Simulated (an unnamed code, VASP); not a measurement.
## Co4H6CO3 in VASP and in the unnamed code

```
Co O C H
1.0
     4.56537    3.70458    3.17343
     4.56537   -3.70458    3.17343
     1.89550    0.00000   -3.17343
Co O C H
4 3 1 6
Direct
  0.54640 0.54640 0.00130
  0.09710 0.09710 0.21770
  0.41190 0.10530 0.48400
  0.10530 0.41190 0.48400
  0.65120 0.65120 0.17530
  0.65150 0.34990 0.90570
  0.34990 0.65150 0.90570
  0.20000 0.20000 0.40000
  0.20197 0.94154 0.14111
  0.94154 0.20197 0.14111
  0.47188 0.18340 0.68736
  0.18340 0.47188 0.68736
  0.46912 0.95268 0.35460
  0.95268 0.46912 0.35460
```

The cell was built by a generator and needn't be a form met in nature.

Alike in both runs: task single point; functional PBE; k mesh 3 × 3 × 5; occupations gaussian, width 0.0407 eV; collinear spin; Hubbard terms Co d U = 5.1 eV.

|  | VASP | unnamed code |
| --- | --- | --- |
| version | VASP 6.6.1 | unnamed code |
| potentials or method | VASP PAW PBE potentials, release 64 (Co, O, C, H) | PAW plane waves |
| plane-wave cutoff (eV) | 520 | 420 |
| valence electrons in the cell | 64 | 96 |

|  | VASP | unnamed code | unnamed code less VASP |
| --- | --- | --- | --- |
| rms of the force components (eV/Å) | 12.617 | 13.691 | +1.0744 |
| net moment per atom (μB) | 0.00 | 0.14 | +0.143 |
| size of the moment on the site where the two differ most (μB) | 0.02 | 0.80 | +0.787 |

The net moments differ so much that the two runs ended in different magnetic states, which moves the other rows too. Site moments also hang on the region over which each program counts them. The programs project onto different local orbitals, so the same U acts differently. The two sets of potentials don't hold the same shells in valence.

Caveats: forces of over 1 eV/Å show positions far from the minimum, so gaps and moduli don't describe the material at rest. The state reached can hang on the start; a lower one may exist. A k mesh can miss the band edges.
